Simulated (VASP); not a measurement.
These are PBE GGA + U (Dudarev), VASP's PBE PAW potentials (set 64) (plane waves; VASP 6.6.1) values and carry that method's errors.

Input for VASP

**KPOINTS**
```
Automatic mesh
0
Gamma
6 6 3
0 0 0
```

### INCAR
```
ISIF=2   ! forces and stress, cell fixed
LORBIT=10
SYSTEM=Ca(ZnP)2
ISMEAR=0   ! Gaussian
ALGO=Normal   ! blocked Davidson
LREAL=.FALSE.   ! projection in real space or not
LDAUTYPE=2
LCHARG=.FALSE.
LMAXMIX=4   ! l cut-off of mixed one-centre charges
LDAUU=0 1.0 0
SIGMA=0.05   ! width (eV)
LDAU=.TRUE.
LDAUL=-1 2 -1
LDAUJ=0 0 0
EDIFF=1E-6   ! SCF stop (eV)
GGA=PE
LDAUPRINT=1
LASPH=.TRUE.   ! aspherical one-centre terms
NELM=100   ! most electronic steps
PREC=Accurate
LWAVE=.FALSE.
ENCUT=400   ! plane-wave cut-off (eV)
```

File POSCAR:
```
Ca(ZnP)2
1
    4.0154300000     0.0000000000     0.0000000000
   -2.0077150000     3.4774640000     0.0000000000
    0.0000000000     0.0000000000     6.8128800000
Ca Zn P
1 2 2
Direct
  0.0000000000   0.0000000000   0.0000000000
  0.3333330000   0.6666670000   0.6332800000
  0.6666670000   0.3333330000   0.3667200000
  0.6666670000   0.3333330000   0.7362500000
  0.3333330000   0.6666670000   0.2637500000
```

POTCAR, in this order: Ca_sv Zn P (PBE.64 set). Program: vasp_std.

Output

### OUTCAR
```
 ion  position               nearest neighbor table
   1  0.000  0.000  0.000-   4 2.93   5 2.93   5 2.93   4 2.93   4 2.93   5 2.93
   2  0.333  0.667  0.633-   4 2.42   4 2.42   4 2.42   5 2.52   3 2.94   3 2.94   3 2.94
   3  0.667  0.333  0.367-   5 2.42   5 2.42   5 2.42   4 2.52   2 2.94   2 2.94   2 2.94
   4  0.667  0.333  0.736-   2 2.42   2 2.42   2 2.42   3 2.52   1 2.93   1 2.93   1 2.93
   5  0.333  0.667  0.264-   3 2.42   3 2.42   3 2.42   2 2.52   1 2.93   1 2.93   1 2.93
  LATTYP: Found a hexagonal cell.
 ALAT       =     4.0154300000
 C/A-ratio  =     1.6966750759
 Subroutine PRICEL returns:
 Original cell was already a primitive cell.
 Subroutine GETGRP returns: Found 12 space group operations
The static configuration has the point symmetry D_3d.
The dynamic configuration has the point symmetry D_3d.
 Subroutine INISYM returns: Found 12 space group operations
 Subroutine IBZKPT returns following result:
 Found     17 irreducible k-points:

 Following reciprocal coordinates:
            Coordinates               Weight
  0.000000  0.000000  0.000000      1.000000
  0.166667  0.000000  0.000000      6.000000
  0.333333  0.000000  0.000000      6.000000
  0.500000 -0.000000  0.000000      3.000000
  0.166667  0.166667  0.000000      6.000000
...
```

### OSZICAR
```
       N       E                     dE             d eps       ncg     rms          rms(c)
DAV:   1     0.274243096946E+03    0.27424E+03   -0.18225E+04   884   0.165E+03
DAV:   2     0.124739205451E+01   -0.27300E+03   -0.26887E+03   902   0.371E+02
DAV:   3    -0.189093578133E+02   -0.20157E+02   -0.19968E+02  1098   0.108E+02
DAV:   4    -0.195971529645E+02   -0.68780E+00   -0.68635E+00  1432   0.155E+01
DAV:   5    -0.196082395267E+02   -0.11087E-01   -0.11080E-01  1286   0.187E+00    0.851E+00
DAV:   6    -0.182151037545E+02    0.13931E+01   -0.59875E+00  1112   0.493E+01    0.705E+00
DAV:   7    -0.182254688523E+02   -0.10365E-01   -0.21808E+00   958   0.103E+01    0.355E+00
DAV:   8    -0.182240549661E+02    0.14139E-02   -0.67697E-02  1400   0.263E+00    0.125E+00
DAV:   9    -0.182243316980E+02   -0.27673E-03   -0.15776E-02  1160   0.198E+00    0.183E-01
DAV:  10    -0.182244071487E+02   -0.75451E-04   -0.13620E-03  1134   0.391E-01    0.121E-01
DAV:  11    -0.182246306789E+02   -0.22353E-03   -0.61279E-04  1344   0.208E-01    0.326E-02
DAV:  12    -0.182246547256E+02   -0.24047E-04   -0.96799E-05  1096   0.111E-01    0.181E-02
DAV:  13    -0.182246595853E+02   -0.48596E-05   -0.19584E-05  1064   0.266E-02    0.228E-03
DAV:  14    -0.182246598656E+02   -0.28038E-06   -0.14082E-06   856   0.102E-02
   1 F= -.18224660E+02 E0= -.18224660E+02  d E =-.265337E-12
```

File OUTCAR:
```
------------------------ aborting loop because EDIFF is reached ----------------------------------------
  FORCE on cell =-STRESS in cart. coord.  units (eV):
  Direction    XX          YY          ZZ          XY          YZ          ZX
  --------------------------------------------------------------------------------------
  Total        0.8034156      0.8034155      0.6184821      0.0000000     -0.0000000      0.0000000
  in kB       13.5308608     13.5308578     10.4162708      0.0000000     -0.0000000      0.0000000
  external PRESSURE =      12.4926632 kB  Pullay stress =       0.0000000 kB
  volume of cell :       95.13
      direct lattice vectors                 reciprocal lattice vectors
     4.015430000  0.000000000  0.000000000     0.249039331  0.143782941  0.000000000
    -2.007715000  3.477464000  0.000000000     0.000000000  0.287565881  0.000000000
     0.000000000  0.000000000  6.812880000     0.000000000  0.000000000  0.146780803
 POSITION                                       TOTAL-FORCE (eV/Angst)
 -----------------------------------------------------------------------------------
      0.00000      0.00000      0.00000        -0.000000      0.000000      0.000000
     -0.00000      2.31831      4.31446         0.000000     -0.000000      0.005987
      2.00772      1.15915      2.49842        -0.000000      0.000000     -0.005987
      2.00772      1.15915      5.01598         0.000000     -0.000000      0.147668
     -0.00000      2.31831      1.79690        -0.000000      0.000000     -0.147668
 -----------------------------------------------------------------------------------
    total drift:                                0.000000      0.000000      0.000000
  FREE ENERGIE OF THE ION-ELECTRON SYSTEM (eV)
  ---------------------------------------------------
  free  energy   TOTEN  =       -18.2246598656 eV

  energy  without entropy=      -18.2246598656  energy(sigma->0) =      -18.22465987

 total charge

# of ion       s       p       d       tot
------------------------------------------
    1        2.033   5.851   0.273   8.157
    2        0.541   0.492   9.781  10.814
    3        0.541   0.492   9.781  10.814
    4        1.014   1.536   0.000   2.550
    5        1.014   1.536   0.000   2.550
--------------------------------------------------
tot          5.143   9.906  19.835  34.884
```
(Selected blocks of OUTCAR.)

The structure comes from a computed database's CaZn2P2 entry (P-3m1); how it stands against other phases isn't given here. The cell was not relaxed at this level. The run is one of a series of settings (LDAU = .TRUE., LDAUJ = 0 0 0, LDAUL = -1 2 -1, LDAUTYPE = 2, LDAUU = 0 1.0 0 against the base run), some of them coarse on purpose.
